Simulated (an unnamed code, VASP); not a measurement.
# Al31O46 (amorphous Al2O3) in two plane-wave programs, part 2 of 2

One calculation is typed for both programs; each brings its own data sets. How far apart do they land? Of the first pair: The structure shown is the start of the unnamed-code relaxation below; VASP solves that cell, so the two are compared at the walk's first step.

VASP 6.6.1 and the unnamed code.

So far. Step 3 (VASP: single point, PBE, start cell, pair 1): The run ends at a pressure of -0.92 GPa, with forces up to 0.89 eV/Å.

## Step 6: VASP: single point, PBE, relaxed atoms in a fixed cell, pair 2

Level of this step: PBE, zero-moment start; plane waves and PAW (Al, O) (VASP).

The same cell, functional, mesh and smearing now go to VASP, with its own data sets.

Input file INCAR:

```
SYSTEM = Al31O46
PREC = Accurate
ENCUT = 520
EDIFF = 1E-06
NELM = 200
ISMEAR = -1
SIGMA = 0.025
LREAL = Auto
ALGO = Normal
GGA = PE
NBANDS = 476
ISPIN = 2
MAGMOM = -0 0 0 -0 0 -0 -0 -0 -0 -0 0 0 0 0 0 0 0 0 0 -0 -0 0 -0 0 0 -0 -0 -0 -0 -0 0 -0 -0 -0 -0 -0 -0 -0 0 -0 -0 -0 0 0 0 -0 -0 -0 0 -0 -0 0 0 -0 0 0 0 0 0 0 -0 0 -0 0 0 0 -0 -0 0 0 -0 -0 -0 -0 -0 -0 -0 0 0 0 0 -0 -0 -0 -0 0 -0 -0 0 0 0 -0 -0 0 -0 0 -0 0 0 -0 -0 -0 0 -0 0 -0 -0 0 -0 -0 0 -0 0 0 0 0 0 -0 -0 0 -0 -0 0 0 0 0 -0 -0 -0 -0 -0 -0 0 -0 0 0 0 0 -0 -0 0 -0 0 0 -0 0 0 -0 0 0 0 0 0 -0
LORBIT = 11
LWAVE = .FALSE.
LCHARG = .FALSE.
ISIF = 2
LASPH = .TRUE.
GGA_COMPAT = .FALSE.
```

Input file POSCAR:

```
Al31O46
1.0
   12.2588000000      0.0000000000      0.0000000000
    0.0000000000     12.2588000000      0.0000000000
    0.0000000000      0.0000000000     12.2588000000
Al O
62 92
Direct
    0.9284400000      0.9955100000      0.3720300000
    0.4017100000      0.7804300000      0.8986700000
    0.0208200000      0.5305400000      0.2428400000
[... 2 atom lines left out ...]
    0.0639000000      0.3258500000      0.3871400000
    0.9474200000      0.1873500000      0.1802600000
[... 8 atom lines left out ...]
    0.1366000000      0.1026600000      0.2200300000
[... 2 atom lines left out ...]
    0.9015400000      0.0932200000      0.9354400000
[... 3 atom lines left out ...]
    0.7914000000      0.0224300000      0.1783600000
[... 5 atom lines left out ...]
    0.2423500000      0.3712200000      0.2097800000
[... 3 atom lines left out ...]
    0.4086700000      0.1970200000      0.2541700000
[... 6 atom lines left out ...]
    0.7759200000      0.3003500000      0.0073800000
[... 5 atom lines left out ...]
    0.2851700000      0.3952800000      0.9338500000
[... 1 atom line left out ...]
    0.8432200000      0.2315700000      0.4008100000
[... 1 atom line left out ...]
    0.2520500000      0.2063100000      0.4221300000
    0.1279100000      0.0947300000      0.7996200000
[... 1 atom line left out ...]
    0.1675200000      0.1552400000      0.0059800000
    0.0498600000      0.3601500000      0.0396300000
[... 1 atom line left out ...]
    0.3255700000      0.9627900000      0.0755600000
    0.3125800000      0.9626200000      0.3289900000
[... 8 atom lines left out ...]
    0.3323100000      0.8834100000      0.2010600000
[... 5 atom lines left out ...]
    0.1967500000      0.2161200000      0.7310600000
    0.0159900000      0.4526500000      0.9317200000
[... 5 atom lines left out ...]
    0.1872500000      0.2963800000      0.3210200000
    0.8220700000      0.9277300000      0.2891300000
    0.8908400000      0.1056900000      0.4695700000
    0.1172700000      0.2654400000      0.5060700000
    0.3464300000      0.4751800000      0.2581900000
    0.0488400000      0.4648500000      0.3774700000
[... 1 atom line left out ...]
    0.4291000000      0.0503100000      0.2804400000
    0.0445300000      0.1262700000      0.9178700000
[... 8 atom lines left out ...]
    0.1771900000      0.3041500000      0.9859600000
[... 4 atom lines left out ...]
    0.7137700000      0.3071400000      0.1405800000
[... 1 atom line left out ...]
    0.3013300000      0.4939700000      0.0472500000
[... 3 atom lines left out ...]
    0.1053900000      0.4312800000      0.1613000000
[... 2 atom lines left out ...]
    0.9184500000      0.2980000000      0.0706100000
[... 1 atom line left out ...]
    0.9391200000      0.5896200000      0.1300600000
    0.2262000000      0.0841900000      0.3350400000
[... 6 atom lines left out ...]
    0.8211200000      0.1472400000      0.2527900000
[... 7 atom lines left out ...]
    0.9543400000      0.2741200000      0.3138700000
[... 1 atom line left out ...]
    0.0127500000      0.0505000000      0.2708700000
[... 3 atom lines left out ...]
    0.8085500000      0.2080000000      0.8991900000
[... 2 atom lines left out ...]
    0.3252500000      0.2646100000      0.1587700000
[... 1 atom line left out ...]
    0.2530700000      0.1074300000      0.8985200000
[... 5 atom lines left out ...]
    0.3884700000      0.2457300000      0.3915900000
[... 3 atom lines left out ...]
    0.2104200000      0.0479100000      0.1042100000
[... 2 atom lines left out ...]
    0.8829800000      0.0694300000      0.0770000000
[... 1 atom line left out ...]
    0.6604500000      0.0753500000      0.7500100000
```

Input file KPOINTS:

```
Automatic mesh
0
Gamma
1 1 1
0 0 0
```

Potentials, in the order of the species: Al and O (PBE family, release 64).

Command:

```
> export OMP_NUM_THREADS=3
> mpirun -np 1 vasp_gam
```

The program printed:

```text
[... set-up lines as in an earlier step ...]
 entering main loop
       N       E                     dE             d eps       ncg     rms          rms(c)
DAV:   1     0.634856235466E+04    0.63486E+04   -0.42652E+05  1928   0.151E+03
DAV:   2    -0.691046203100E+03   -0.70396E+04   -0.67857E+04  2368   0.359E+02
DAV:   3    -0.128159585666E+04   -0.59055E+03   -0.58628E+03  2232   0.110E+02
DAV:   4    -0.129347995619E+04   -0.11884E+02   -0.11831E+02  2240   0.170E+01
[...]
DAV:  18    -0.112838317919E+04    0.28156E-05   -0.16502E-05  2160   0.739E-03    0.116E-02
DAV:  19    -0.112838317879E+04    0.39838E-06   -0.10605E-05  2080   0.711E-03    0.396E-03
DAV:  20    -0.112838317963E+04   -0.83406E-06   -0.34018E-06  1800   0.448E-03
   1 F= -.11283832E+04 E0= -.11283832E+04  d E =-.875711E-11  mag=    -0.0000
```

Parts of OUTCAR (step 6):

```text
 magnetization (x)
# of ion       s       p       d       tot
------------------------------------------
    1       -0.000  -0.000   0.000  -0.000
    2       -0.000  -0.000   0.000  -0.000
    3       -0.000   0.000   0.000  -0.000
    4       -0.000  -0.000   0.000  -0.000
    5       -0.000  -0.000   0.000  -0.000
    6       -0.000  -0.000   0.000  -0.000
    7       -0.000  -0.000   0.000  -0.000
    8        0.000   0.000   0.000   0.000
    9        0.000   0.000   0.000   0.000
   10       -0.000  -0.000   0.000  -0.000
   11       -0.000  -0.000   0.000  -0.000
   12       -0.000  -0.000   0.000  -0.000
   13       -0.000  -0.000   0.000  -0.000
[...]
--------------------------------------------------
tot         -0.000   0.000   0.000   0.000

[... 1 part as in an earlier step ...]
```

The run ends at a pressure of -0.90 GPa, with forces up to 0.063 eV/Å.

## Step 7: Side by side

The two programs side by side:

```
              quantity  unnamed  VASP  difference
gap on the k mesh (eV)   2.082  2.088      -0.006
```

The largest component of a force difference here is 42 meV/Å. A gap on the mesh is an upper bound, since the band edges may lie between its points.

## Step 8: Outcome

| Item | Value |
| --- | --- |
| r.m.s. force difference (single point, PBE, start cell, pair 1) | 9.7 meV/Å |
| difference in gap on the k mesh (single point, PBE, relaxed atoms in a fixed cell, pair 2) | -0.0055 eV |
| r.m.s. force difference (single point, PBE, relaxed atoms in a fixed cell, pair 2) | 9.6 meV/Å |

What this shows: The r.m.s. force difference is 9.7 meV/Å (single point, PBE, start cell, pair 1), within the 12 meV/Å picked in this series as the mark of a large difference. How closely two codes agree says nothing of how well the functional describes the real material.

[Lines on the potential files, build, host, timing and source positions are cut from VASP's logs without a mark.]

[Logs are printed without paths, hosts, clocks, repeated set-up lines and the standing remarks that a program may print on its own settings, such as how far it seeks lower states.]

[Hosts, paths, dates, database ids (printed as entryN), source tags and the programs' standing remarks are cut or masked in the printed files.]

[VASP runs that did not converge can be left out without a line of their own.]
